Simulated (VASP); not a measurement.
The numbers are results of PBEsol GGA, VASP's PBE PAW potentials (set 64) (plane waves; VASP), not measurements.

VASP input:

**KPOINTS**
```
Automatic mesh
0
Gamma
11 11 10
0 0 0
```

**INCAR**
```
LMAXMIX = 6
NSW = 60
ISIF = 3   # ions, shape and volume
IBRION = 2   # conjugate gradients
EDIFF = 1E-6
NELM = 100   # most electronic steps
ISMEAR = 1   # Methfessel-Paxton
GGA = PS
ALGO = Normal
LCHARG = .FALSE.
LASPH = .TRUE.
LWAVE = .FALSE.
LREAL = .FALSE.   # projection in real space or not
EDIFFG = -0.01   # ionic stop
SIGMA = 0.1   # width (eV)
SYSTEM = HfS
PREC = Accurate
ENCUT = 400   # plane-wave cut-off (eV)
```

File POSCAR:
```
HfS
1
    3.3852000000     0.0000000000     0.0000000000
   -1.6926000000     2.9316690000     0.0000000000
    0.0000000000     0.0000000000     3.4292400000
Hf S
1 1
Direct
  0.0000000000   0.0000000000   0.0000000000
  0.6666670000   0.3333330000   0.5000000000
```

POTCAR, in this order: Hf_pv S (PBE.64 set). Program: vasp_std.

Output

OSZICAR:
```
       N       E                     dE             d eps       ncg     rms          rms(c)
DAV:   1     0.387729910155E+02    0.38773E+02   -0.73541E+03  2304   0.102E+03
DAV:   2    -0.165456938687E+02   -0.55319E+02   -0.52440E+02  2960   0.208E+02
DAV:   3    -0.187389898411E+02   -0.21933E+01   -0.21687E+01  2964   0.347E+01
DAV:   4    -0.187643805160E+02   -0.25391E-01   -0.25356E-01  2776   0.436E+00
DAV:   5    -0.187649175015E+02   -0.53699E-03   -0.53670E-03  3092   0.510E-01    0.468E+01
DAV:   6    -0.182641781987E+02    0.50074E+00   -0.10149E+00  2760   0.687E+00    0.308E+01
DAV:   7    -0.182178874225E+02    0.46291E-01   -0.51096E-01  2896   0.542E+00    0.237E+00
DAV:   8    -0.181969631418E+02    0.20924E-01   -0.89197E-02  2688   0.219E+00    0.645E-01
DAV:   9    -0.181968294933E+02    0.13365E-03   -0.48995E-03  2932   0.608E-01    0.304E-01
DAV:  10    -0.181968324338E+02   -0.29405E-05   -0.11160E-04  2808   0.828E-02    0.541E-02
DAV:  11    -0.181968342349E+02   -0.18011E-05   -0.15285E-05  3004   0.267E-02    0.231E-02
DAV:  12    -0.181968332121E+02    0.10228E-05   -0.33206E-06  2760   0.141E-02    0.571E-03
DAV:  13    -0.181968331698E+02    0.42345E-07   -0.19375E-07  1528   0.404E-03
   1 F= -.18196833E+02 E0= -.18196843E+02  d E =-.181968E+02
       N       E                     dE             d eps       ncg     rms          rms(c)
DAV:   1    -0.184055527047E+02   -0.20872E+00   -0.57137E+00  2348   0.208E+01    0.664E+00
DAV:   2    -0.182382056038E+02    0.16735E+00   -0.22725E-01  2400   0.415E+00    0.322E+00
DAV:   3    -0.181826679427E+02    0.55538E-01   -0.16428E-01  2536   0.327E+00    0.188E+00
DAV:   4    -0.181828688208E+02   -0.20088E-03   -0.20280E-03  2844   0.418E-01    0.191E+00
DAV:   5    -0.181829502322E+02   -0.81411E-04   -0.18165E-05  2844   0.457E-02    0.196E+00
DAV:   6    -0.181825220996E+02    0.42813E-03   -0.18725E-03  2792   0.391E-01    0.214E+00
DAV:   7    -0.181823246184E+02    0.19748E-03   -0.22878E-04  2560   0.137E-01    0.207E+00
DAV:   8    -0.181822990742E+02    0.25544E-04   -0.34497E-05  2860   0.454E-02    0.205E+00
DAV:   9    -0.181823053504E+02   -0.62762E-05   -0.32820E-06  2608   0.140E-02    0.194E+00
DAV:  10    -0.181823041418E+02    0.12086E-05   -0.11321E-05  2804   0.274E-02    0.174E+00
DAV:  11    -0.181823250006E+02   -0.20859E-04   -0.33547E-06  2804   0.165E-02    0.147E+00
DAV:  12    -0.181823616048E+02   -0.36604E-04   -0.23956E-05  2780   0.453E-02    0.739E-01
DAV:  13    -0.181823726208E+02   -0.11016E-04   -0.10672E-05  2968   0.293E-02    0.345E-01
DAV:  14    -0.181823762260E+02   -0.36052E-05   -0.36481E-06  2796   0.172E-02    0.117E-01
DAV:  15    -0.181823771317E+02   -0.90569E-06   -0.63367E-07  1268   0.754E-03
   2 F= -.18182377E+02 E0= -.18182433E+02  d E =0.144560E-01
       N       E                     dE             d eps       ncg     rms          rms(c)
DAV:   1    -0.182873295098E+02   -0.10495E+00   -0.20244E+00  2364   0.124E+01    0.396E+00
DAV:   2    -0.182277178212E+02    0.59612E-01   -0.82321E-02  2372   0.247E+00    0.196E+00
DAV:   3    -0.182078919634E+02    0.19826E-01   -0.62060E-02  2532   0.196E+00    0.110E+00
DAV:   4    -0.182079914200E+02   -0.99457E-04   -0.78233E-04  2812   0.259E-01    0.115E+00
DAV:   5    -0.182078968634E+02    0.94557E-04   -0.54103E-05  2872   0.602E-02    0.906E-01
DAV:   6    -0.182077769898E+02    0.11987E-03   -0.22890E-04  2764   0.105E-01    0.446E-01
DAV:   7    -0.182077767271E+02    0.26270E-06   -0.85345E-06  2804   0.198E-02
   3 F= -.18207777E+02 E0= -.18207804E+02  d E =-.109436E-01
       N       E                     dE             d eps       ncg     rms          rms(c)
DAV:   1    -0.182077877531E+02   -0.10763E-04   -0.32070E-04  2352   0.153E-01    0.166E-01
DAV:   2    -0.182077762416E+02    0.11512E-04   -0.15674E-05  2388   0.348E-02    0.987E-02
DAV:   3    -0.182077721374E+02    0.41042E-05   -0.17108E-05  2740   0.332E-02    0.159E-02
DAV:   4    -0.182077721315E+02    0.59142E-08   -0.46628E-07  1328   0.603E-03
   4 F= -.18207772E+02 E0= -.18207800E+02  d E =-.109390E-01
       N       E                     dE             d eps       ncg     rms          rms(c)
DAV:   1    -0.182080572835E+02   -0.28515E-03   -0.13060E-02  2352   0.948E-01    0.126E-01
DAV:   2    -0.182079380285E+02    0.11926E-03   -0.23679E-04  2884   0.129E-01    0.444E-02
DAV:   3    -0.182078863969E+02    0.51632E-04   -0.58594E-05  2792   0.569E-02    0.148E-02
DAV:   4    -0.182078839972E+02    0.23997E-05   -0.69500E-06  3292   0.192E-02    0.119E-02
DAV:   5    -0.182078840720E+02   -0.74844E-07   -0.19174E-07  1248   0.340E-03
   5 F= -.18207884E+02 E0= -.18207944E+02  d E =-.111940E-03
       N       E                     dE             d eps       ncg     rms          rms(c)
DAV:   1    -0.182079538147E+02   -0.69818E-04   -0.42022E-03  2352   0.538E-01    0.709E-02
DAV:   2    -0.182079153256E+02    0.38489E-04   -0.76338E-05  2896   0.734E-02    0.250E-02
DAV:   3    -0.182078986545E+02    0.16671E-04   -0.18842E-05  2788   0.322E-02    0.853E-03
DAV:   4    -0.182078978733E+02    0.78125E-06   -0.22137E-06  2640   0.110E-02
   6 F= -.18207898E+02 E0= -.18207975E+02  d E =-.125742E-03
```

**OUTCAR**
```
------------------------ aborting loop because EDIFF is reached ----------------------------------------
  FORCE on cell =-STRESS in cart. coord.  units (eV):
  Direction    XX          YY          ZZ          XY          YZ          ZX
  --------------------------------------------------------------------------------------
  Total        0.0147050      0.0147050      0.0120697      0.0000000      0.0000000      0.0000000
  in kB        0.7104741      0.7104740      0.5831506      0.0000000      0.0000000      0.0000000
  external PRESSURE =       0.6680329 kB  Pullay stress =       0.0000000 kB
  volume of cell :       33.16
      direct lattice vectors                 reciprocal lattice vectors
     3.352397529 -0.000000000  0.000000000     0.298293980  0.172220121  0.000000000
    -1.676198764  2.903261232 -0.000000000     0.000000000  0.344440242  0.000000000
     0.000000000 -0.000000000  3.407096668    -0.000000000  0.000000000  0.293505027
  FREE ENERGIE OF THE ION-ELECTRON SYSTEM (eV)
  ---------------------------------------------------
  free  energy   TOTEN  =       -18.2078978733 eV

  energy  without entropy=      -18.2081305296  energy(sigma->0) =      -18.20797543

 reached required accuracy - stopping structural energy minimisation
```
(Selected blocks of OUTCAR.)

### CONTCAR
```
HfS
   1.00000000000000
     3.3523975287281904   -0.0000000000000000    0.0000000000000000
    -1.6761987643640952    2.9032612322859395   -0.0000000000000000
     0.0000000000000000   -0.0000000000000000    3.4070966675580920
  Hf              S
     1     1
Direct
     1.0000000000000000    0.0000000000000000    0.0000000000000000
     0.6666669999999968    0.3333330000000032    0.5000000000000000
```

Energy and stress use the plane-wave basis of the starting cell.

The structure comes from a computed database's HfS entry (P-6m2); how it stands against other phases isn't given here. This run relaxes it. Symmetry was kept, so distortions that lower it aren't found.
